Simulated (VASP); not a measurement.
Calculation: PBEsol GGA, VASP's PBE PAW potentials (set 64) (plane waves; VASP).

A VASP calculation is set up with these files.

**POSCAR**
```
MnSe
3.866870
  0.0000000000   0.7071067815   0.7071067815
  0.7071067815   0.0000000000   0.7071067815
  0.7071067815   0.7071067815   0.0000000000
Mn Se
1 1
direct
  0.0000000000   0.0000000000   0.0000000000
  0.5000000000   0.5000000000   0.5000000000
```

**KPOINTS**
```
Automatic mesh
0
G
4 4 4
```

**INCAR**
```
SYSTEM  =  MnSe
PREC  =  Accurate; ENCUT  =  300; LREAL  =  F
LASPH  =  T
EDIFF  =  1E-6; NELM  =  100; ALGO  =  Normal
LMAXMIX  =  4
ISMEAR  =  0; SIGMA  =  0.2
GGA  =  PS
ISPIN  =  2
ISIF  =  2
LWAVE  =  F; LCHARG  =  F; LORBIT  =  11
```

POTCAR, in this order: Mn_pv Se (PBE.64 set). Program: vasp_std. The INCAR's line for the spin-polarised start is left out here.

Output

**OSZICAR**
```
       N       E                     dE             d eps       ncg     rms          rms(c)
DAV:   1     0.815766419122E+02    0.81577E+02   -0.81613E+03   567   0.840E+02
DAV:   2    -0.114646343501E+02   -0.93041E+02   -0.88342E+02   515   0.245E+02
DAV:   3    -0.149867883401E+02   -0.35222E+01   -0.35107E+01   585   0.538E+01
DAV:   4    -0.150142313697E+02   -0.27443E-01   -0.27441E-01   578   0.485E+00
DAV:   5    -0.150146354355E+02   -0.40407E-03   -0.40405E-03   606   0.595E-01    0.911E+00
DAV:   6    -0.140929735878E+02    0.92166E+00   -0.86835E+00   509   0.365E+01    0.925E+00
DAV:   7    -0.139523738345E+02    0.14060E+00   -0.11314E+00   480   0.166E+01    0.453E+00
DAV:   8    -0.139551194583E+02   -0.27456E-02   -0.50915E-02   501   0.188E+00    0.263E+00
DAV:   9    -0.139439086648E+02    0.11211E-01   -0.27967E-02   550   0.191E+00    0.778E-01
DAV:  10    -0.139482472938E+02   -0.43386E-02   -0.89437E-03   501   0.109E+00    0.179E-01
DAV:  11    -0.139481300574E+02    0.11724E-03   -0.11398E-03   550   0.231E-01    0.650E-02
DAV:  12    -0.139481358281E+02   -0.57707E-05   -0.15441E-04   522   0.909E-02    0.506E-02
DAV:  13    -0.139481370942E+02   -0.12661E-05   -0.10861E-05   536   0.364E-02    0.295E-02
DAV:  14    -0.139481407765E+02   -0.36822E-05   -0.85764E-06   542   0.335E-02    0.105E-02
DAV:  15    -0.139481415823E+02   -0.80586E-06   -0.87835E-07   353   0.102E-02
   1 F= -.13948142E+02 E0= -.13932826E+02  d E =-.306315E-01  mag=     4.5667
```

### OUTCAR
```
------------------------ aborting loop because EDIFF is reached ----------------------------------------
  FORCE on cell =-STRESS in cart. coord.  units (eV):
  Direction    XX          YY          ZZ          XY          YZ          ZX
  --------------------------------------------------------------------------------------
  Total       -1.8546235     -1.8546235     -1.8546235      0.0000000      0.0000000     -0.0000000
  in kB      -72.6779404    -72.6779404    -72.6779404      0.0000000      0.0000000     -0.0000000
  external PRESSURE =     -72.6779404 kB  Pullay stress =       0.0000000 kB
  volume of cell :       40.88
      direct lattice vectors                 reciprocal lattice vectors
     0.000000000  2.734290000  2.734290000    -0.182862827  0.182862827  0.182862827
     2.734290000  0.000000000  2.734290000     0.182862827 -0.182862827  0.182862827
     2.734290000  2.734290000  0.000000000     0.182862827  0.182862827 -0.182862827
 POSITION                                       TOTAL-FORCE (eV/Angst)
 -----------------------------------------------------------------------------------
      0.00000      0.00000      0.00000         0.000000      0.000000     -0.000000
      2.73429      2.73429      2.73429        -0.000000     -0.000000      0.000000
 -----------------------------------------------------------------------------------
    total drift:                                0.000000     -0.000000     -0.000000
  FREE ENERGIE OF THE ION-ELECTRON SYSTEM (eV)
  ---------------------------------------------------
  free  energy   TOTEN  =       -13.9481415823 eV

  energy  without entropy=      -13.9175100958  energy(sigma->0) =      -13.93282584

 total charge

# of ion       s       p       d       tot
------------------------------------------
    1        0.221   6.150   4.930  11.301
    2        1.447   2.363   0.032   3.841
--------------------------------------------------
tot          1.668   8.512   4.962  15.142

 magnetization (x)

# of ion       s       p       d       tot
------------------------------------------
    1        0.058   0.038   4.066   4.163
    2        0.020   0.034   0.013   0.068
--------------------------------------------------
tot          0.079   0.072   4.080   4.230
```
(Selected blocks of OUTCAR.)

At this cut-off the stress carries a Pulay error, which pulls relaxed volumes low.  The run has a spin-polarised start. With one Mn in the cell the order is ferromagnetic. Other spin orders were not tried in this run.

The structure comes from a computed database's MnSe entry (Fm-3m); how it stands against other phases isn't given here. The cell was not relaxed at this level. The k-mesh is coarse (spacing up to 0.50 per Å, 2π included), so the numbers may not be converged in it. The run is one of a series of settings (KPOINTS 4×4×4 Γ-centred mesh against the base run), some of them coarse on purpose.
